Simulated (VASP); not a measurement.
# WS2 in VASP: a series of runs

The runs below take WS2 through single point, with PBEsol.

All numbers are computed with VASP 6.6.1; they aren't measurements. Logs are shortened: lines on timing, memory, paths and dates and some standing lists are left out, and cuts for length are marked.

## 1. Starting point

The cell holds a slab with vacuum, 3 atoms: a = 3.124 Å, b = 3.124 Å, c = 16.200 Å, α = 90.00°, β = 90.00°, γ = 120.00°.

The cell was built by a generator and needn't be a form met in nature.

## 2. Single point, PBEsol

The input, INCAR:

```
ALGO = Normal
EDIFF = 1E-6
ENCUT = 520
GGA = PS
ISIF = 2
ISMEAR = 0
LASPH = True
LCHARG = True
LELF = True
LREAL = False
LUSENCCL = False
LVHAR = True
LWAVE = False
NBANDS = 20
NELM = 80
PREC = Accurate
SIGMA = 0.01
```

The input, KPOINTS:

```
k-points
0
Gamma
  6 6 1
```

The input, POSCAR:

```
WS2
1.0
    3.1238690978      0.0000000000      0.0000000000
   -1.5619345489      2.7053499968      0.0000000000
    0.0000000000      0.0000000000     16.2000000000
W S
1 2
Direct
    0.3333333333      0.6666666667      0.5000000000
    0.6666666667      0.3333333333      0.5970750988
    0.6666666667      0.3333333333      0.4029249012
```

Potentials or basis: VASP PAW PBE potentials, release 64 (W_sv, S).

The run is started by

```
cat potpaw_PBE.64/W_sv/POTCAR potpaw_PBE.64/S/POTCAR > POTCAR
mpirun -np 1 vasp_std > vasp.out
```

OUTCAR:

```text
EDIFF = 1E-6
   ENCUT = 520
   GGA = PS
   ISIF = 2
   ISMEAR = 0
   LASPH = True
   LREAL = False
   NELM = 80
   PREC = Accurate

 ion  position               nearest neighbor table
   1  0.333  0.667  0.500-   2 2.39   3 2.39   2 2.39   3 2.39   2 2.39   3 2.39
   2  0.667  0.333  0.597-   1 2.39   1 2.39   1 2.39
   3  0.667  0.333  0.403-   1 2.39   1 2.39   1 2.39

  LATTYP: Found a hexagonal cell.
 ALAT       =     3.1238690978
 C/A-ratio  =     5.1858767102

  Lattice vectors:

 A1 = (   3.1238690978,   0.0000000000,   0.0000000000)
 A2 = (  -1.5619345489,   2.7053499968,   0.0000000000)
 A3 = (   0.0000000000,   0.0000000000,  16.2000000000)

Analysis of symmetry for initial positions (statically):
=====================================================================
 Subroutine PRICEL returns:
 Original cell was already a primitive cell.

 Routine SETGRP: Setting up the symmetry group for a
 hexagonal supercell.

 Subroutine GETGRP returns: Found 12 space group operations
 (whereof 12 operations were pure point group operations)
 out of a pool of 24 trial point group operations.

The static configuration has the point symmetry D_3h.

Analysis of symmetry for dynamics (positions and initial velocities):
=====================================================================
 Subroutine PRICEL returns:
 Original cell was already a primitive cell.

 Routine SETGRP: Setting up the symmetry group for a
 hexagonal supercell.

 Subroutine GETGRP returns: Found 12 space group operations
 (whereof 12 operations were pure point group operations)
 out of a pool of 24 trial point group operations.

The dynamic configuration has the point symmetry D_3h.

 Subroutine INISYM returns: Found 12 space group operations
 (whereof 12 operations are pure point group operations),
 and found     1 'primitive' translations

----------------------------------------------------------------------------------------

                                     Primitive cell

  volume of cell :     136.9088

  direct lattice vectors                    reciprocal lattice vectors
     3.123869098  0.000000000  0.000000000     0.320115846  0.184818970 -0.000000000
    -1.561934549  2.705349997  0.000000000     0.000000000  0.369637940  0.000000000
     0.000000000  0.000000000 16.200000000     0.000000000 -0.000000000  0.061728395

  length of vectors
     3.123869098  3.123869098 16.200000000     0.369637940  0.369637940  0.061728395

  position of ions in fractional coordinates (direct lattice)
     0.333333333  0.666666667  0.500000000
     0.666666667  0.333333333  0.597075099
     0.666666667  0.333333333  0.402924901

  ion indices of the primitive-cell ions
   primitive index   ion index
                 1           1
                 2           2
                 3           3

----------------------------------------------------------------------------------------

 KPOINTS: k-points

Automatic generation of k-mesh.
 Grid dimensions read from file:
 generate k-points for:    6    6    1

 Generating k-lattice:

  Cartesian coordinates                     Fractional coordinates (reciprocal lattice)
     0.053352641  0.030803162 -0.000000000     0.166666667  0.000000000  0.000000000
     0.000000000  0.061606323  0.000000000     0.000000000  0.166666667  0.000000000
     0.000000000 -0.000000000  0.061728395     0.000000000  0.000000000  1.000000000

  Length of vectors
     0.061606323  0.061606323  0.061728395

  Shift w.r.t. Gamma in fractional coordinates (k-lattice)
     0.000000000  0.000000000  0.000000000

 Subroutine IBZKPT returns following result:
 ===========================================

 Found      7 irreducible k-points:

 Following reciprocal coordinates:
            Coordinates               Weight
  0.000000  0.000000  0.000000      1.000000
  0.166667  0.000000  0.000000      6.000000
  0.333333  0.000000  0.000000      6.000000
  0.500000  0.000000  0.000000      3.000000
  0.166667  0.166667  0.000000      6.000000
  0.333333  0.166667  0.000000     12.000000
  0.333333  0.333333  0.000000      2.000000
   k-points           NKPTS =      7   k-points in BZ     NKDIM =      7   number of bands    NBANDS=     20
   number of dos      NEDOS =    301   number of ions     NIONS =      3
   total plane-waves  NPLWV =  69120
   dimension x,y,z NGX =    24 NGY =   24 NGZ =  120
   dimension x,y,z NGXF=    48 NGYF=   48 NGZF=  240
   ions per type =               1   2
   NGX,Y,Z   is equivalent  to a cutoff of  12.77, 12.77, 12.31 a.u.
   NGXF,Y,Z  is equivalent  to a cutoff of  25.54, 25.54, 24.63 a.u.
 SYSTEM =  unknown system
   PREC   = accura    normal or accurate (medium, high low for compatibility)
   ISTART =      0    job   : 0-new  1-cont  2-samecut
   ICHARG =      2    charge: 1-file 2-atom 10-const
   ISPIN  =      1    spin polarized calculation?
   LNONCOLLINEAR =      F non collinear calculations
   LSORBIT =      F    spin-orbit coupling
   LASPH  =      T    aspherical Exc in radial PAW
   ENCUT  =  520.0 eV  38.22 Ry    6.18 a.u.   5.81  5.81 30.12*2*pi/ulx,y,z
   NELM   =     80;   NELMIN=  2; NELMDL= -5     # of ELM steps
   EDIFF  = 0.1E-05   stopping-criterion for ELM
   LREAL  =      F    real-space projection
   EDIFFG = 0.1E-04   stopping-criterion for IOM
   NSW    =      0    number of steps for IOM
   IBRION =     -1    ionic relax: 0-MD 1-quasi-New 2-CG
   NFREE  =      0    steps in history (QN), initial steepest desc. (CG)
   ISIF   =      2    stress and relaxation
   ISYM   =      2    0-nonsym 1-usesym 2-fastsym
   POTIM  = 0.5000    time-step for ionic-motion
   TEBEG  =    0.0;   TEEND  =   0.0 temperature during run
   PSTRESS=    0.0 pullay stress
   NELECT =      26.0000    total number of electrons
   NUPDOWN=      -1.0000    fix difference up-down
   EMIN   =  10.00;   EMAX   =-10.00  energy-range for DOS
   EFERMI =   0.00;   METHOD = LEGACY
   ISMEAR =     0;   SIGMA  =   0.01  broadening in eV -4-tet -1-fermi 0-gaus
   EFERMI_NEDOS =   21; number of points for ismear=-14 and -15
   IALGO  =     38    algorithm
   IMIX   =      4    mixing-type and parameters
     AMIX     =   0.40;   BMIX     =  1.00
     AMIX_MAG =   1.60;   BMIX_MAG =  1.00
  volume/ion in A,a.u.               =      45.64       307.97
  Fermi-wavevector in a.u.,A,eV,Ry     =   0.940998  1.778229 12.047657  0.885478
  Thomas-Fermi vector in A             =   2.068466
   LORBIT       =      0    0 simple, 1 ext, 2 COOP (PROOUT), +10 PAW based schemes
   GGA     = PS    functional components
   LHFCALC =     F    Hartree Fock is set to
   AEXX    =    0.0000 exact exchange contribution
   IVDW    =     0    specifies the selected vdW correction
   LEPSILON=     F    determine dielectric tensor
   LRPA    =     F    only Hartree local field effects (RPA)
 non-spin polarized calculation
 Gauss-broadening in eV      SIGMA  =   0.01
  energy-cutoff  :      520.00
  volume of cell :      136.91
 maximum number of plane-waves:      3703
 NGX is ok and might be reduce to    24
   NGX = 11   NGY = 11   NGZ = 61

 number of electron      26.0000000 magnetization

 Free energy of the ion-electron system (eV)
  ---------------------------------------------------
  ext. energy  EPLUGINS =         0.00000000
  ---------------------------------------------------
  free energy    TOTEN  =       -25.24060707 eV

  energy without entropy =      -25.24060707  energy(sigma->0) =      -25.24060707

 E-fermi :  -0.6613     XC(G=0):  -4.8482

 val. band max:       -0.8485589008   @ k =   0.3333   0.3333   0.0000
 cond. band min:       1.1407667135   @ k =   0.1667   0.1667   0.0000
 fundamental gap:      1.9893256142
 Fermi energy:        -0.6613114452

 k-point     1 :       0.0000    0.0000    0.0000
  band No.  band energies     occupation
      1     -74.7269      2.00000
      2     -39.0272      2.00000
      3     -38.8024      2.00000
      4     -38.8024      2.00000
      5     -15.8200      2.00000
      6     -14.1266      2.00000
[... 12 lines left out ...]
     19       4.7068      0.00000
     20       4.8709      0.00000

 k-point     2 :       0.1667    0.0000    0.0000
  band No.  band energies     occupation
      1     -74.7213      2.00000
      2     -39.0081      2.00000
      3     -38.9069      2.00000
      4     -38.8266      2.00000
      5     -15.3405      2.00000
      6     -13.9471      2.00000
[... 12 lines left out ...]
     19       5.2601      0.00000
     20       6.2000      0.00000

 k-point     3 :       0.3333    0.0000    0.0000
  band No.  band energies     occupation
      1     -74.7103      2.00000
      2     -39.1105      2.00000
      3     -38.9696      2.00000
      4     -38.8746      2.00000
      5     -14.2052      2.00000
      6     -13.5338      2.00000
[... 12 lines left out ...]
     19       6.4404      0.00000
     20       6.5642      0.00000

 k-point     4 :       0.5000    0.0000    0.0000
  band No.  band energies     occupation
      1     -74.7048      2.00000
      2     -39.2098      2.00000
      3     -38.9503      2.00000
      4     -38.8984      2.00000
      5     -13.4721      2.00000
      6     -13.2886      2.00000
[... 12 lines left out ...]
     19       6.7746      0.00000
     20       7.1066      0.00000

 k-point     5 :       0.1667    0.1667    0.0000
  band No.  band energies     occupation
      1     -74.7131      2.00000
      2     -39.0410      2.00000
      3     -38.9793      2.00000
      4     -38.8824      2.00000
      5     -14.5221      2.00000
      6     -13.6412      2.00000
[... 12 lines left out ...]
     19       6.2736      0.00000
     20       7.2412      0.00000

 k-point     6 :       0.3333    0.1667    0.0000
  band No.  band energies     occupation
      1     -74.7048      2.00000
      2     -39.1590      2.00000
      3     -38.9515      2.00000
      4     -38.9504      2.00000
      5     -13.4999      2.00000
      6     -13.2657      2.00000
[... 12 lines left out ...]
     19       7.4824      0.00000
     20       7.7029      0.00000

 k-point     7 :       0.3333    0.3333    0.0000
  band No.  band energies     occupation
      1     -74.7020      2.00000
      2     -39.1069      2.00000
      3     -39.0674      2.00000
      4     -38.9407      2.00000
      5     -13.1110      2.00000
      6     -13.0935      2.00000
[... 12 lines left out ...]
     19       6.4162      0.00000
     20       8.5318      0.00000

------------------------ aborting loop because EDIFF is reached ----------------------------------------

  FORCE on cell =-STRESS in cart. coord.  units (eV):
  Direction    XX          YY          ZZ          XY          YZ          ZX
  --------------------------------------------------------------------------------------
  -------------------------------------------------------------------------------------
  Total        0.8015993      0.8015993      0.2013806     -0.0000000      0.0000000      0.0000000
  in kB        9.3807295      9.3807295      2.3566600     -0.0000000      0.0000000      0.0000000
  external PRESSURE =       7.0393730 kB  Pullay stress =       0.0000000 kB

 VOLUME and BASIS-vectors are now :
 -----------------------------------------------------------------------------
  energy-cutoff  :      520.00
  volume of cell :      136.91
      direct lattice vectors                 reciprocal lattice vectors
     3.123869098  0.000000000  0.000000000     0.320115846  0.184818970 -0.000000000
    -1.561934549  2.705349997  0.000000000     0.000000000  0.369637940  0.000000000
     0.000000000  0.000000000 16.200000000     0.000000000 -0.000000000  0.061728395

 POSITION                                       TOTAL-FORCE (eV/Angst)
 -----------------------------------------------------------------------------------
     -0.00000      1.80357      8.10000         0.000000     -0.000000      0.000000
      1.56193      0.90178      9.67262        -0.000000      0.000000      0.073295
      1.56193      0.90178      6.52738         0.000000     -0.000000     -0.073295
 -----------------------------------------------------------------------------------
    total drift:                               -0.000000      0.000000      0.000000

  FREE ENERGIE OF THE ION-ELECTRON SYSTEM (eV)
  ---------------------------------------------------
  free  energy   TOTEN  =       -25.2406070720 eV

  energy  without entropy=      -25.2406070720  energy(sigma->0) =      -25.24060707
```

Run time: 10 s. Hardware: 1 × NVIDIA H100 80GB with 1 thread of Intel Xeon Platinum 8481C at 2.70GHz (Sapphire Rapids), shared host; peak memory 1.2 GiB.

Results:

```
Free energy            : -25.2406 eV
Largest force          : 0.073 eV/Å
Band gap on the k mesh : 1.99 eV, indirect (least direct gap 2.04 eV)
```

Forces on the atoms (eV/Å):
```
W    0.000  0.000  0.000
S    0.000  0.000  0.073
S    0.000  0.000 -0.073
```

Caveat: the PAW data sets were made with another functional, which shifts forces and pressure a little; spin-orbit coupling is left out, which moves the levels of the heavy elements.

(Continued in part 2 of 3.)
